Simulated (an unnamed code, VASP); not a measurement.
# H107C58N29O10 in two plane-wave programs, part 2 of 2

Aim: how closely do two programs agree when they are given the same cell, functional and k mesh? The cell is taken from a series of runs on this material, whose earlier steps may have relaxed, scaled, displaced or heated it; both programs get it as it stands.

VASP 6.6.1 and the unnamed code.

So far. Step 2 (VASP: single point, PBEsol): The run ends at a pressure of 0.02 GPa, with forces up to 7.6 eV/Å.

## (3) the unnamed code: single point, PBEsol

Level of this step: the unnamed code beside VASP: Kohn-Sham DFT, plane waves, PBEsol (unnamed code).

The unnamed code runs on its default PAW (the set named soft_2) files.

The same cell, functional and mesh now go to the unnamed code, which takes its cutoff from its data sets.

Contents of input.yaml:

```yaml
crystal:
  lattice:
    - [14.65603, 0.0, 0.0]
    - [0.0, 14.65603, 0.0]
    - [0.0, 0.0, 14.65603]
  atoms:
    - { symbol: C, position: [0.53401, 0.88929, 0.85657] }
    - { symbol: C, position: [0.57543, 0.97672, 0.83556] }
    - { symbol: "N", position: [0.60615, 0.04632, 0.81902] }
    - { symbol: H, position: [0.50191, 0.86168, 0.7943] }
    - { symbol: H, position: [0.57651, 0.833, 0.88311] }
    - { symbol: H, position: [0.47737, 0.89542, 0.90281] }
    - { symbol: C, position: [0.75238, 0.49256, 0.66018] }
    - { symbol: C, position: [0.74516, 0.51823, 0.56361] }
    - { symbol: "N", position: [0.7461, 0.53724, 0.48534] }
    - { symbol: H, position: [0.78733, 0.42801, 0.66728] }
    - { symbol: H, position: [0.76889, 0.54857, 0.70735] }
    - { symbol: H, position: [0.67979, 0.47347, 0.67193] }
    - { symbol: C, position: [0.63978, 0.52076, 0.06781] }
    - { symbol: C, position: [0.6937, 0.50945, 0.98377] }
    - { symbol: "N", position: [0.71178, 0.49383, 0.90658] }
    - { symbol: H, position: [0.66768, 0.56687, 0.11891] }
    - { symbol: H, position: [0.5721, 0.54603, 0.04869] }
    - { symbol: H, position: [0.62944, 0.45502, 0.1098] }
    - { symbol: C, position: [0.09627, 0.83578, 0.68715] }
    - { symbol: C, position: [0.99843, 0.85102, 0.69691] }
    - { symbol: "N", position: [0.92448, 0.87898, 0.71473] }
    - { symbol: H, position: [0.10718, 0.76038, 0.67577] }
    - { symbol: H, position: [0.13276, 0.87247, 0.63083] }
    - { symbol: H, position: [0.12539, 0.84037, 0.75735] }
    - { symbol: C, position: [0.08696, 0.34788, 0.48378] }
    - { symbol: C, position: [0.0774, 0.42623, 0.54645] }
    - { symbol: "N", position: [0.06768, 0.4858, 0.60066] }
    - { symbol: H, position: [0.12721, 0.29379, 0.51718] }
    - { symbol: H, position: [0.01946, 0.32312, 0.46413] }
    - { symbol: H, position: [0.12435, 0.37093, 0.42429] }
    - { symbol: C, position: [0.17602, 0.41092, 0.03582] }
    - { symbol: C, position: [0.22631, 0.43773, 0.95238] }
    - { symbol: "N", position: [0.27192, 0.45751, 0.89206] }
    - { symbol: H, position: [0.11623, 0.36854, 0.01785] }
    - { symbol: H, position: [0.2255, 0.38531, 0.08383] }
    - { symbol: H, position: [0.14724, 0.47216, 0.06767] }
    - { symbol: C, position: [0.2161, 0.65229, 0.17966] }
    - { symbol: C, position: [0.29126, 0.58832, 0.1836] }
    - { symbol: "N", position: [0.35264, 0.53904, 0.17888] }
    - { symbol: H, position: [0.16706, 0.6377, 0.23317] }
    - { symbol: H, position: [0.23563, 0.72083, 0.18097] }
    - { symbol: H, position: [0.17492, 0.6425, 0.11745] }
    - { symbol: C, position: [0.68116, 0.12657, 0.61595] }
    - { symbol: C, position: [0.60707, 0.1948, 0.62709] }
    - { symbol: "N", position: [0.55884, 0.25565, 0.64463] }
    - { symbol: H, position: [0.73985, 0.14501, 0.64591] }
    - { symbol: H, position: [0.66124, 0.05945, 0.64299] }
    - { symbol: H, position: [0.70081, 0.11564, 0.54403] }
    - { symbol: C, position: [0.6576, 0.92775, 0.30791] }
    - { symbol: C, position: [0.63758, 0.82951, 0.31517] }
    - { symbol: "N", position: [0.61663, 0.75557, 0.3314] }
    - { symbol: H, position: [0.62375, 0.95169, 0.24962] }
    - { symbol: H, position: [0.63844, 0.96607, 0.36692] }
    - { symbol: H, position: [0.73341, 0.94371, 0.29706] }
    - { symbol: C, position: [0.81757, 0.69675, 0.86059] }
    - { symbol: C, position: [0.75975, 0.71568, 0.93917] }
    - { symbol: "N", position: [0.71615, 0.73106, 0.00313] }
    - { symbol: H, position: [0.79754, 0.72303, 0.79703] }
    - { symbol: H, position: [0.88319, 0.72256, 0.88075] }
    - { symbol: H, position: [0.8254, 0.61932, 0.85446] }
    - { symbol: C, position: [0.96505, 0.36829, 0.78542] }
    - { symbol: C, position: [0.93409, 0.32692, 0.69914] }
    - { symbol: "N", position: [0.90442, 0.28742, 0.63834] }
    - { symbol: H, position: [0.01081, 0.42697, 0.77231] }
    - { symbol: H, position: [0.90288, 0.39474, 0.8187] }
    - { symbol: H, position: [0.99511, 0.31738, 0.83422] }
    - { symbol: C, position: [0.77791, 0.3698, 0.32064] }
    - { symbol: C, position: [0.7269, 0.29894, 0.36671] }
    - { symbol: "N", position: [0.69506, 0.23365, 0.39742] }
    - { symbol: H, position: [0.73364, 0.40104, 0.27152] }
    - { symbol: H, position: [0.80106, 0.42077, 0.36459] }
    - { symbol: H, position: [0.83842, 0.33929, 0.28854] }
    - { symbol: C, position: [0.82111, 0.08075, 0.81193] }
    - { symbol: C, position: [0.81291, 0.05148, 0.90819] }
    - { symbol: "N", position: [0.80331, 0.03867, 0.98569] }
    - { symbol: H, position: [0.89189, 0.08884, 0.78786] }
    - { symbol: H, position: [0.79046, 0.02517, 0.76966] }
    - { symbol: H, position: [0.79826, 0.14954, 0.79422] }
    - { symbol: C, position: [0.98496, 0.11665, 0.19058] }
    - { symbol: C, position: [0.9979, 0.20116, 0.23786] }
    - { symbol: "N", position: [0.00484, 0.27065, 0.27299] }
    - { symbol: H, position: [0.0299, 0.11872, 0.13302] }
    - { symbol: H, position: [0.00564, 0.05715, 0.23342] }
    - { symbol: H, position: [0.919, 0.11769, 0.15997] }
    - { symbol: C, position: [0.39466, 0.98647, 0.57331] }
    - { symbol: C, position: [0.48286, 0.95198, 0.55032] }
    - { symbol: "N", position: [0.55344, 0.91608, 0.53727] }
    - { symbol: H, position: [0.39992, 0.05853, 0.54893] }
    - { symbol: H, position: [0.33894, 0.95126, 0.5396] }
    - { symbol: H, position: [0.38555, 0.98929, 0.64504] }
    - { symbol: C, position: [0.74152, 0.77024, 0.58419] }
    - { symbol: C, position: [0.6796, 0.74234, 0.65575] }
    - { symbol: "N", position: [0.62606, 0.73234, 0.71331] }
    - { symbol: H, position: [0.79472, 0.82037, 0.60658] }
    - { symbol: H, position: [0.77427, 0.70732, 0.56182] }
    - { symbol: H, position: [0.70397, 0.7957, 0.52646] }
    - { symbol: C, position: [0.44251, 0.62239, 0.43213] }
    - { symbol: C, position: [0.38745, 0.69631, 0.40675] }
    - { symbol: "N", position: [0.34286, 0.75101, 0.37085] }
    - { symbol: H, position: [0.49062, 0.61351, 0.3775] }
    - { symbol: H, position: [0.48278, 0.63179, 0.49199] }
    - { symbol: H, position: [0.40053, 0.5608, 0.42859] }
    - { symbol: C, position: [0.49285, 0.40203, 0.27598] }
    - { symbol: C, position: [0.49184, 0.3178, 0.23346] }
    - { symbol: "N", position: [0.48923, 0.2493, 0.19083] }
    - { symbol: H, position: [0.54098, 0.40816, 0.32866] }
    - { symbol: H, position: [0.51345, 0.45597, 0.22711] }
    - { symbol: H, position: [0.4267, 0.41699, 0.303] }
    - { symbol: C, position: [0.30172, 0.97848, 0.29115] }
    - { symbol: C, position: [0.22044, 0.94587, 0.2382] }
    - { symbol: "N", position: [0.16605, 0.92119, 0.19045] }
    - { symbol: H, position: [0.28439, 0.0403, 0.33695] }
    - { symbol: H, position: [0.33677, 0.92145, 0.32822] }
    - { symbol: H, position: [0.34799, 0.00987, 0.24034] }
    - { symbol: C, position: [0.9129, 0.40966, 0.05999] }
    - { symbol: C, position: [0.91528, 0.31336, 0.03206] }
    - { symbol: "N", position: [0.92209, 0.24295, 0.99549] }
    - { symbol: H, position: [0.84911, 0.44133, 0.08142] }
    - { symbol: H, position: [0.9583, 0.42286, 0.11884] }
    - { symbol: H, position: [0.93624, 0.45593, 0.00382] }
    - { symbol: C, position: [0.15514, 0.00922, 0.9169] }
    - { symbol: C, position: [0.20149, 0.01597, 0.82723] }
    - { symbol: "N", position: [0.22821, 0.01529, 0.75207] }
    - { symbol: H, position: [0.20839, 0.99344, 0.96974] }
    - { symbol: H, position: [0.12974, 0.07703, 0.93191] }
    - { symbol: H, position: [0.09732, 0.96216, 0.91518] }
    - { symbol: C, position: [0.50214, 0.51716, 0.79124] }
    - { symbol: C, position: [0.45291, 0.52497, 0.70365] }
    - { symbol: "N", position: [0.41469, 0.52978, 0.63414] }
    - { symbol: H, position: [0.513, 0.44803, 0.80449] }
    - { symbol: H, position: [0.56752, 0.5534, 0.78541] }
    - { symbol: H, position: [0.45668, 0.54407, 0.84789] }
    - { symbol: C, position: [0.67464, 0.11985, 0.12519] }
    - { symbol: C, position: [0.70591, 0.21421, 0.11961] }
    - { symbol: "N", position: [0.71967, 0.29367, 0.11442] }
    - { symbol: H, position: [0.64664, 0.09893, 0.06166] }
    - { symbol: H, position: [0.72506, 0.07067, 0.15292] }
    - { symbol: H, position: [0.61544, 0.11384, 0.173] }
    - { symbol: C, position: [0.95977, 0.99813, 0.47366] }
    - { symbol: C, position: [0.93577, 0.90757, 0.46209] }
    - { symbol: "N", position: [0.92038, 0.83413, 0.44141] }
    - { symbol: H, position: [0.9899, 0.02558, 0.41048] }
    - { symbol: H, position: [0.90351, 0.04213, 0.49325] }
    - { symbol: H, position: [0.01057, 0.00663, 0.52743] }
    - { symbol: C, position: [0.86077, 0.6512, 0.29162] }
    - { symbol: C, position: [0.92854, 0.67989, 0.22892] }
    - { symbol: "N", position: [0.98744, 0.69382, 0.17606] }
    - { symbol: H, position: [0.80175, 0.69133, 0.28558] }
    - { symbol: H, position: [0.84813, 0.58127, 0.2808] }
    - { symbol: H, position: [0.89058, 0.6589, 0.35799] }
    - { symbol: C, position: [0.27759, 0.29809, 0.71163] }
    - { symbol: C, position: [0.23258, 0.2542, 0.79233] }
    - { symbol: "N", position: [0.19353, 0.22774, 0.85672] }
    - { symbol: H, position: [0.26312, 0.37204, 0.71162] }
    - { symbol: H, position: [0.34864, 0.29889, 0.72214] }
    - { symbol: H, position: [0.25398, 0.26921, 0.64649] }
    - { symbol: C, position: [0.45912, 0.79557, 0.16317] }
    - { symbol: C, position: [0.4268, 0.75015, 0.0823] }
    - { symbol: "N", position: [0.39096, 0.72544, 0.01721] }
    - { symbol: H, position: [0.4996, 0.75102, 0.20961] }
    - { symbol: H, position: [0.50136, 0.85383, 0.14341] }
    - { symbol: H, position: [0.4004, 0.82155, 0.19987] }
    - { symbol: C, position: [0.44344, 0.16904, 0.97539] }
    - { symbol: C, position: [0.43947, 0.09017, 0.03512] }
    - { symbol: "N", position: [0.41385, 0.02819, 0.08004] }
    - { symbol: H, position: [0.4171, 0.14444, 0.90644] }
    - { symbol: H, position: [0.39582, 0.22369, 0.99291] }
    - { symbol: H, position: [0.51229, 0.19456, 0.96599] }
    - { symbol: C, position: [0.08762, 0.66613, 0.46344] }
    - { symbol: C, position: [0.14919, 0.59692, 0.42923] }
    - { symbol: "N", position: [0.19491, 0.54303, 0.39581] }
    - { symbol: H, position: [0.1183, 0.70833, 0.52053] }
    - { symbol: H, position: [0.0639, 0.70901, 0.40564] }
    - { symbol: H, position: [0.03334, 0.63139, 0.4934] }
    - { symbol: O, position: [0.40976, 0.77428, 0.6729] }
    - { symbol: H, position: [0.40258, 0.72176, 0.62995] }
    - { symbol: H, position: [0.46443, 0.76404, 0.71242] }
    - { symbol: O, position: [0.06673, 0.66362, 0.83338] }
    - { symbol: H, position: [0.03169, 0.69084, 0.88522] }
    - { symbol: H, position: [0.13182, 0.65505, 0.85194] }
    - { symbol: O, position: [0.94251, 0.61502, 0.68876] }
    - { symbol: H, position: [0.96888, 0.65057, 0.74068] }
    - { symbol: H, position: [0.99031, 0.57384, 0.66279] }
    - { symbol: O, position: [0.22422, 0.67444, 0.9506] }
    - { symbol: H, position: [0.26609, 0.72214, 0.97563] }
    - { symbol: H, position: [0.26012, 0.61854, 0.93507] }
    - { symbol: O, position: [0.34279, 0.21903, 0.41605] }
    - { symbol: H, position: [0.36713, 0.2016, 0.35474] }
    - { symbol: H, position: [0.38461, 0.2645, 0.44503] }
    - { symbol: O, position: [0.425, 0.35088, 0.53165] }
    - { symbol: H, position: [0.48056, 0.32037, 0.55691] }
    - { symbol: H, position: [0.41984, 0.41378, 0.55759] }
    - { symbol: O, position: [0.6515, 0.56446, 0.33462] }
    - { symbol: H, position: [0.63251, 0.62999, 0.33471] }
    - { symbol: H, position: [0.67606, 0.54781, 0.39606] }
    - { symbol: O, position: [0.09844, 0.43242, 0.25582] }
    - { symbol: H, position: [0.14391, 0.44901, 0.30391] }
    - { symbol: H, position: [0.07064, 0.37191, 0.27071] }
    - { symbol: O, position: [0.02136, 0.72502, 0.99978] }
    - { symbol: H, position: [0.9996, 0.72564, 0.06444] }
    - { symbol: H, position: [0.08775, 0.70933, 0.99828] }
    - { symbol: O, position: [0.68816, 0.91756, 0.06329] }
    - { symbol: H, position: [0.73448, 0.96218, 0.0405] }
    - { symbol: H, position: [0.70102, 0.85597, 0.03691] }
kpoints:
  mp_grid: { grid: [1, 1, 1] }
hamiltonian:
  xc: pbesol
scf:
  occupations: { method: fixed }
output:
  forces: true
  stress: true
  populations: true
  dos:
    method: { smearing: { sigma: 0.15 } }
    de: 0.1
    projected: { site_lists: { C: [C], H: [H], "N": ["N"], O: [O] } }
  eigenvalues: true
  write_density: true
  write_potential: true
  volumetric_format: npy
```

Run with:

```
dft run input.yaml --threads 8 --pin off --max-ram 15872MiB --backend cpu --events-out ev --progress --plain --runs-dir out
```

Numbers of over 12 decimals in the logs are rounded to 6 here.

Log:

```text
Engine: dft, aarch64-unknown-linux-gnu
Pseudopotentials: kind: paw
Pseudopotential: C, paw, valence charge 4, recommended cutoff 420 eV (normal), C.paw
Pseudopotential: N, paw, valence charge 5, recommended cutoff 420 eV (normal), N.paw
Pseudopotential: H, paw, valence charge 1, recommended cutoff 420 eV (normal), H.paw
Pseudopotential: O, paw, valence charge 6, recommended cutoff 420 eV (normal), O.paw
Functional definition: PBEsol
  exchange = pbesol_x
  correlation = pbesol_c
Crystal: 204 atoms, lattice volume = 3148.104 Å³
Basis set: ecut = 420 eV, 61445 PW (Γ), exchange–correlation on 200×200×200 points (8 copies of the dense FFT grid, shifted against one another)
Bands: 476, of which v1, the nominal top of the filled ones, is band 272 counted from 1 (271 counted from 0)
Symmetry: 1 space group operations
Space group: P1 (ITA 1), of the structure as read, at distance tolerance 1.5e-4 Å
k-points: 1
Non-local potential: C, projectors of the file, l = 0: 2, l = 1: 2, l = 2: 1
Non-local potential: N, projectors of the file, l = 0: 2, l = 1: 2, l = 2: 1
Non-local potential: H, projectors of the file, l = 0: 2, l = 1: 1
Non-local potential: O, projectors of the file, l = 0: 2, l = 1: 2, l = 2: 1
PAW form: soft (Blöchl's): semilocal exchange-correlation on the pseudo side does not see the compensation charge
PAW frozen core: C, regenerated for the run's functional, and the local potential with it (the file was generated under x = pbe(κ = 0.804, μ = 0.219515), c = pbe(β = 0.066725))
PAW frozen core: N, regenerated for the run's functional, and the local potential with it (the file was generated under x = pbe(κ = 0.804, μ = 0.219515), c = pbe(β = 0.066725))
PAW frozen core: O, regenerated for the run's functional, and the local potential with it (the file was generated under x = pbe(κ = 0.804, μ = 0.219515), c = pbe(β = 0.066725))
PAW one-centre angular grid: C, 110 points (default); XC on 64 Gauss nodes
PAW one-centre angular grid: N, 110 points (default); XC on 64 Gauss nodes
PAW one-centre angular grid: H, 110 points (default); XC on 64 Gauss nodes
PAW one-centre angular grid: O, 110 points (default); XC on 64 Gauss nodes
Initial density: superposition of atomic densities (neutral atoms: chi_scale 0, normalization atom), corrected by the library's trained network
Initial wavefunctions: pseudopotential atomic-orbital guess
Functional: x = pbesol(κ = 0.804, μ = 0.123457), c = pbesol(β = 0.046)
SCF iter   1: F=—  HF=-32557.578036 eV  |F-HF|=—  |Δ(HF+E_count)|=         —  Δρ=4.24e-3  dr2=7.54e-1  ethr=1.77e-3  ⟨swp⟩=5.0  Hψ=1625  notcnv=0  defer=199
preconditioner: auto → Resta (q_TF=auto, 2.036 Å⁻¹)  ε∞=2.2  [insulator: Δε(μ)=4.253 eV  Ē_g=14.317 eV  n_scr=460 (ndim 8)  ℏωp=15.4 eV  f_vac=0.331  ε∞_Penn≈2.2]
SCF iter   2: F=—  HF=-32557.525531 eV  |F-HF|=—  |Δ(HF+E_count)|=   5.25e-2  Δρ=1.99e-3  dr2=1.99e-1  ethr=1.39e-4  ⟨swp⟩=2.0  Hψ=820  notcnv=0  defer=202
SCF iter   3: F=—  HF=-32557.532933 eV  |F-HF|=—  |Δ(HF+E_count)|=   7.40e-3  Δρ=1.20e-3  dr2=8.43e-2  ethr=3.66e-5  ⟨swp⟩=3.0  Hψ=548  notcnv=0  defer=202
SCF iter   4: F=—  HF=-32557.531416 eV  |F-HF|=—  |Δ(HF+E_count)|=   1.52e-3  Δρ=6.75e-4  dr2=2.08e-2  ethr=1.55e-5  ⟨swp⟩=3.0  Hψ=816  notcnv=0  defer=202
SCF iter   5: F=—  HF=-32557.529062 eV  |F-HF|=—  |Δ(HF+E_count)|=   2.35e-3  Δρ=2.62e-4  dr2=2.82e-3  ethr=3.82e-6  ⟨swp⟩=3.0  Hψ=555  notcnv=0  defer=202
SCF iter   6: F=—  HF=-32557.528968 eV  |F-HF|=—  |Δ(HF+E_count)|=   9.42e-5  Δρ=9.77e-5  dr2=3.76e-4  ethr=5.19e-7  ⟨swp⟩=2.0  Hψ=548  notcnv=0  defer=202
SCF iter   7: F=—  HF=-32557.529023 eV  |F-HF|=—  |Δ(HF+E_count)|=   5.49e-5  Δρ=6.54e-5  dr2=1.67e-4  ethr=6.92e-8  ⟨swp⟩=2.0  Hψ=540  notcnv=0  defer=202
SCF iter   8: F=—  HF=-32557.529023 eV  |F-HF|=—  |Δ(HF+E_count)|=   2.08e-7  Δρ=1.64e-5  dr2=1.02e-5  ethr=3.06e-8  ⟨swp⟩=2.0  Hψ=530  notcnv=0  defer=202
SCF iter   9: F=—  HF=-32557.526217 eV  |F-HF|=—  |Δ(HF+E_count)|=   2.81e-3  Δρ=8.24e-6  dr2=2.58e-6  ethr=1.88e-9  ⟨swp⟩=2.0  Hψ=741  notcnv=0  defer=202
SCF iter  10: F=—  HF=-32557.526217 eV  |F-HF|=—  |Δ(HF+E_count)|=   2.38e-7  Δρ=4.63e-6  dr2=8.56e-7  ethr=4.74e-10  ⟨swp⟩=2.0  Hψ=552  notcnv=0  defer=202
SCF iter  11: F=-32557.526217 eV  HF=-32557.526217 eV  |F-HF|=1.62e-8  |Δ(HF+E_count)|=   2.22e-8  Δρ=1.36e-6  dr2=6.28e-8  ethr=1.84e-11  ⟨swp⟩=20.0  Hψ=4968  notcnv=0
SCF 1 converged in 11 iterations: F = -32557.526217 eV  dr2 = 6.28e-8
  greatest PAW one-centre occupation: 0.863 electrons in one spin orbital (limit 2), on the O atom at site 195 (counted from 0), in its partial waves of l = 0
[...]
--- Löwdin populations: 204 sites ---
  site symbol       q [e]
     0      C      4.5042
     1      C      3.7625
     2      N      5.2212
     3      H      0.7655
     4      H      0.7439
     5      H      0.7363
     6      C      4.4824
     7      C      3.7377
     8      N      5.2088
     9      H      0.7396
    10      H      0.7429
    11      H      0.7485
    12      C      4.4994
    13      C      3.7798
    14      N      5.2283
    15      H      0.7442
    16      H      0.7382
    17      H      0.7641
    18      C      4.4874
    19      C      3.7775
    20      N      5.2360
    21      H      0.7572
    22      H      0.7606
    23      H      0.7376
[...]
196      H      0.6198
   197      H      0.6307
   198      O      6.7302
   199      H      0.6140
   200      H      0.6121
   201      O      6.7659
   202      H      0.6365
   203      H      0.6222
  spilling = 0.015594 (of n_electrons = 544.000000)
```

The job ended after 42 s (8 threads of Arm Neoverse V1, shared host; peak memory 4.2 GiB).

## (4) Differences

Known differences besides the potentials themselves: fixed occupations in the unnamed code, narrow Gaussian smearing in VASP; the cutoff is 420 eV in the unnamed code and 600 eV in VASP (PREC = Accurate, projectors in real space); the unnamed code makes its cores anew for this functional, VASP keeps those of its PBE data sets. Total energies have different zeros and are not compared.

The two programs side by side:

```tsv
quantity	unnamed code	VASP	difference
pressure (GPa)	-0.14	0.02	-0.16
gap on the k mesh (eV)	4.450	4.443	+0.007
```

Forces on 8 of the 204 atoms, those with the largest forces and the largest differences (eV/Å; atoms numbered as in POSCAR):

```tsv
atom	unnamed code x, y, z	VASP x, y, z
C2	-0.924, -2.781, 0.938	-1.139, -3.265, 1.054
C12	-1.406, -0.775, 2.406	-1.708, -0.907, 2.806
C15	-3.855, -1.025, -2.128	-3.863, -1.005, -2.117
C36	-0.019, -3.728, -2.382	-0.010, -3.475, -2.227
C38	5.228, 2.119, 3.953	5.742, 2.351, 4.400
N59	0.925, 2.162, -0.567	1.143, 2.653, -0.683
N77	-3.927, -1.630, -3.079	-4.442, -1.862, -3.528
H109	3.197, 1.537, 2.113	3.212, 1.540, 2.119
```

The forces differ by 136 meV/Å r.m.s., which is 14.3 % of the r.m.s. force of 0.952 eV/Å (both taken over all components). A gap on the mesh is an upper bound, since the band edges may lie between its points.

## (5) What came out

| Item | Value |
| --- | --- |
| r.m.s. force difference (single point, PBEsol) | 14 % of the r.m.s. force |

What this shows: The r.m.s. force difference is 14 % of the r.m.s. force (single point, PBEsol), beyond the 3 % picked in this series as the mark of a large difference. What causes the difference of the single point, PBEsol pair stays open here. Such differences can come from data sets, numerical settings and the points named under the comparisons, not from the functional's error against experiment.

[Lines on the potential files, build, host, timing and source positions are cut from VASP's logs without a mark.]

[Logs are printed without paths, hosts, clocks, repeated set-up lines and the standing remarks that a program may print on its own settings, such as how far it seeks lower states.]

[Hosts, paths, dates, database ids (printed as entryN), source tags and the programs' standing remarks are cut or masked in the printed files.]

[VASP runs that did not converge can be left out without a line of their own.]
